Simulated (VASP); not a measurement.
Given:

```
CELL_PARAMETERS angstrom
      2.66418     0.00000     0.00000
     -1.33209     2.30725     0.00000
      0.00000     0.00000     6.47237
ATOMIC_POSITIONS crystal
  Cu 0.00000 0.00000 0.00000
  Cu 0.00000 0.00000 0.50000
  F  0.33333 0.66667 0.25000
  F  0.66667 0.33333 0.75000
```

These are PBEsol GGA, VASP's PBE PAW potentials (set 64) (plane waves; VASP) values and carry that method's errors. Numerical set-up: 620 eV cut-off, 13×13×5 Γ-centred mesh, first-order Methfessel-Paxton smearing of 0.10 eV, potentials Cu F.

Energy and stress use the plane-wave basis of the starting cell. That cell isn't the zero-pressure one: it is already compressed, with an internal pressure of about 4.7 GPa.

### Question
The ions, cell shape and volume at an external pressure of 10.0 GPa are relaxed. Give the cell that the relaxation ends in.

### Answer

```
CELL_PARAMETERS angstrom
      2.61380     0.00000     0.00000
     -1.30690     2.26362     0.00000
      0.00000     0.00000     6.46480
ATOMIC_POSITIONS crystal
  Cu 0.00000 0.00000 0.00000
  Cu 0.00000 0.00000 0.50000
  F  0.33333 0.66667 0.25000
  F  0.66667 0.33333 0.75000
```
Space group P6_3/mmc (194), at a tolerance of 0.03 Å.

### Question
How do energy and volume change from the first to the last step?

### Answer
The energy (σ→0) changes by +17.4 meV/atom and the volume by -3.9 %, in 5 ionic steps.

The structure was generated: CuF was put into the NiAs type type (P6_3/mmc), which need not be its known phase. This run relaxes it under an external pressure of 10 GPa. Symmetry was kept, so distortions that lower it aren't found.
